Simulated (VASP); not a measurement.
OSZICAR of a VASP run on HgSe (zinc blende):

### OSZICAR
```
       N       E                     dE             d eps       ncg     rms          rms(c)
DAV:   1     0.113865152787E+03    0.11387E+03   -0.85917E+03  1230   0.123E+03
DAV:   2     0.475347660102E+00   -0.11339E+03   -0.10779E+03  1392   0.280E+02
DAV:   3    -0.431468113478E+01   -0.47900E+01   -0.47603E+01  1462   0.599E+01
DAV:   4    -0.434071068169E+01   -0.26030E-01   -0.26026E-01  1352   0.451E+00
DAV:   5    -0.434085531478E+01   -0.14463E-03   -0.14463E-03  1427   0.319E-01    0.817E+00
DAV:   6    -0.404477329779E+01    0.29608E+00   -0.62003E-01  1776   0.122E+01    0.625E+00
DAV:   7    -0.403441503062E+01    0.10358E-01   -0.13701E-01  1302   0.309E+00    0.272E+00
DAV:   8    -0.403358154464E+01    0.83349E-03   -0.17601E-02  1287   0.194E+00    0.230E-01
DAV:   9    -0.403339944246E+01    0.18210E-03   -0.22677E-03  1427   0.767E-01    0.943E-02
DAV:  10    -0.403340061694E+01   -0.11745E-05   -0.20303E-04  1292   0.214E-01    0.324E-02
DAV:  11    -0.403341664785E+01   -0.16031E-04   -0.53049E-05  1252   0.849E-02    0.156E-02
DAV:  12    -0.403341447622E+01    0.21716E-05   -0.13433E-05  1437   0.588E-02    0.536E-03
DAV:  13    -0.403341476399E+01   -0.28777E-06   -0.15974E-06  1242   0.840E-03    0.257E-03
DAV:  14    -0.403341468313E+01    0.80863E-07   -0.18531E-07  1110   0.526E-03
   1 F= -.46415164E+01 E0= -.46415857E+01  d E =0.207934E-03
```

Which electronic solver shows in the log?

It is blocked Davidson (ALGO = Normal, or the opening steps of other solvers). The INCAR had ALGO = Normal.

Can the final energy be trusted as converged?

Self-consistency was reached. It stopped with EDIFF = 1E-7, NELM = 100 (PBE GGA with D3 dispersion (zero damping), plane waves, VASP's PBE PAW potentials (set 64)).

The compound is HgSe in the zinc blende structure. This cell is one point of a volume scan, at 0.97 of the reference volume.
